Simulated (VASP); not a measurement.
A run of VASP 6.6.1:

File INCAR:

```
  PREC = Accurate
  ENCUT = 520
  EDIFF = 1E-6
  ISMEAR = -1
  SIGMA = 0.05
  LREAL = F
  LASPH = T
  NELM = 100
  ALGO = Fast
  ISIF = 2
  LWAVE = F
  LCHARG = T
  GGA = MK
  LUSE_VDW = T
  AGGAC = 0.0
  PARAM1 = 0.1234
  PARAM2 = 0.711357
  ZAB_VDW = -1.8867
  LELF = T
  LVHAR = T
  LVACPOTAV = T
  NBANDS = 40
```

The input KPOINTS:

```
Automatic mesh
0
Gamma
  12 12 1
```

File POSCAR:

```
Cu5C2
1.0
    2.5560000000      0.0000000000      0.0000000000
   -1.2780000000      2.2135609321      0.0000000000
    0.0000000000      0.0000000000     24.4480000000
Cu C
5 2
Direct
    0.0000000000      0.0000000000      0.2658704188
    0.3333333333      0.6666666667      0.3512352749
    0.6666666667      0.3333333333      0.4366001309
    0.0000000000      0.0000000000      0.5219649869
    0.3333333333      0.6666666667      0.6073298429
    0.3333333333      0.6666666667      0.7341295812
    0.6666666667      0.3333333333      0.7341295812
```

Potentials or basis: VASP PAW PBE potentials, release 64 (Cu, C).

The run is started by

```sh
$ cat potpaw_PBE.64/Cu/POTCAR potpaw_PBE.64/C/POTCAR > POTCAR
$ mpirun -np 1 vasp_std > vasp.out
```

Hardware: 1 thread of Intel(R) Xeon(R) Platinum 8488C (Sapphire Rapids), with other jobs on the host.

Estimate the wall time of this run.

It took 8.5 min on 1 thread of Intel(R) Xeon(R) Platinum 8488C (Sapphire Rapids), with other jobs on the host, peak memory 0.7 GiB. Counts: scf iterations 27, k points 19.
